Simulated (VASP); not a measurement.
# YGa$_{2}$ (space group P6/mmm): computed properties

All values below come from LDA (Ceperley-Alder, Perdew-Zunger), VASP's LDA PAW potentials (set 64) (plane waves; VASP).

```json
{
 "space_group": "P6/mmm (191)",
 "cell": "a = b = 4.1138 Å, c = 3.9939 Å, α = β = 90.00°, γ = 120.00°",
 "volume_per_atom": "19.51 Å^3/atom",
 "band gap (over mesh and band path)": "none (metal, semimetal or under 0.01 eV)",
 "hill_bulk_modulus": "88.7 GPa",
 "hill_shear_modulus": "60.7 GPa",
 "Poisson's ratio": "0.221",
 "band_gap_with_spin_orbit_coupling": "none (metallic)",
 "density": "6.48 g/cm³",
 "optical Γ-point spectrum": "37i, 161 (×2), 163, 282 (×2) cm⁻¹",
 "C11": "207 GPa",
 "C12": "66.0 GPa",
 "C13": "50.7 GPa",
 "C33": "102 GPa",
 "C44": "63.1 GPa",
 "C66": "70.7 GPa"
}
```

```yaml
crystal:
  lattice:
    - [4.11378, 0.00000, 0.00000]
    - [-2.05689, 3.56263, 0.00000]
    - [0.00000, 0.00000, 3.99393]
  atoms:
    - { symbol: Ga, position: [0.33333, 0.66667, 0.50000] }
    - { symbol: Ga, position: [0.66667, 0.33333, 0.50000] }
    - { symbol: Y, position: [0.00000, 0.00000, 0.00000] }
```

Finite-difference elastic constants of metals are sensitive to mesh and smearing; shear constants can be off by tens of GPa.

The structure comes from a measured YGa2 entry (P6/mmm) of the Crystallography Open Database, whose conditions weren't checked. It was relaxed first, which changed the volume by -8 %. Symmetry was kept in the relaxation. The imaginary optical mode at Γ (37i cm⁻¹) means that this structure is a saddle point at this level, not a minimum; the distortion along that mode wasn't followed, and all values are for the undistorted cell. The electron count is odd and the run is not spin-polarised, which forces a metal.
